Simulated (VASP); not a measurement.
Level of theory: PBE GGA, VASP's PBE PAW potentials (set 64) (plane waves; VASP).

Input for VASP

File KPOINTS:
```
K-points
0
Gamma
5 8 1
```

POSCAR:
```
BN(100) slab
1
    4.2253909680     0.0000000000     0.0000000000
    0.0000000000     2.5550770556     0.0000000000
    0.0000000000     0.0000000000    26.0936733288
B N
10 10
Direct
  0.0000000000   0.0000000000   0.6837350000
  0.5000000000   0.5000000000   0.6554680000
  0.0000000000   0.5000000000   0.5989340000
  0.5000000000   0.0000000000   0.5706670000
  0.0000000000   0.0000000000   0.5141330000
  0.5000000000   0.5000000000   0.4858670000
  0.0000000000   0.5000000000   0.4293330000
  0.5000000000   0.0000000000   0.4010660000
  0.0000000000   0.0000000000   0.3445320000
  0.5000000000   0.5000000000   0.3162650000
  0.3750000000   0.0000000000   0.6837350000
  0.8750000000   0.5000000000   0.6554680000
  0.3750000000   0.5000000000   0.5989340000
  0.8750000000   0.0000000000   0.5706670000
  0.3750000000   0.0000000000   0.5141330000
  0.8750000000   0.5000000000   0.4858670000
  0.3750000000   0.5000000000   0.4293330000
  0.8750000000   0.0000000000   0.4010660000
  0.3750000000   0.0000000000   0.3445320000
  0.8750000000   0.5000000000   0.3162650000
```

**INCAR**
```
SYSTEM=BN(100) slab
PREC=Normal; ENCUT=450; LREAL=Auto
LASPH=T
EDIFF=1E-5; NELM=100; NELMIN=4
ALGO=Normal
ISMEAR=0; SIGMA=0.05
GGA=PE
IBRION=2; NSW=50; ISIF=2
EDIFFG=-0.03
LWAVE=T; LCHARG=F
DIPOL=0.5 0.5 0.5
LDIPOL=T; IDIPOL=3
```

POTCAR, in this order: B N (PBE.64 set). Program: vasp_std.

The cell is held fixed; only the atoms relax.

Predict the energy per atom (σ→0).

```
Property                        Value
---------------------  --------------
energy per atom (σ→0)  -8579 meV/atom
```

OSZICAR:
```
...
DAV:   4    -0.171575134882E+03    0.31483E-06   -0.39363E-06  1188   0.143E-02
  20 F= -.17157513E+03 E0= -.17157513E+03  d E =-.436702E-03
       N       E                     dE             d eps       ncg     rms          rms(c)
DAV:   1    -0.171575206427E+03   -0.71231E-04   -0.97208E-03  1530   0.477E-01    0.203E-02
DAV:   2    -0.171575219044E+03   -0.12617E-04   -0.19187E-04  1900   0.631E-02    0.133E-02
DAV:   3    -0.171575216441E+03    0.26030E-05   -0.51788E-06  1116   0.161E-02    0.834E-03
DAV:   4    -0.171575215657E+03    0.78413E-06   -0.81210E-06  1099   0.182E-02
  21 F= -.17157522E+03 E0= -.17157522E+03  d E =-.807747E-04
```

The cell is a thin slab with vacuum, built from BN (wurtzite, a metastable high-pressure form): (100) face.
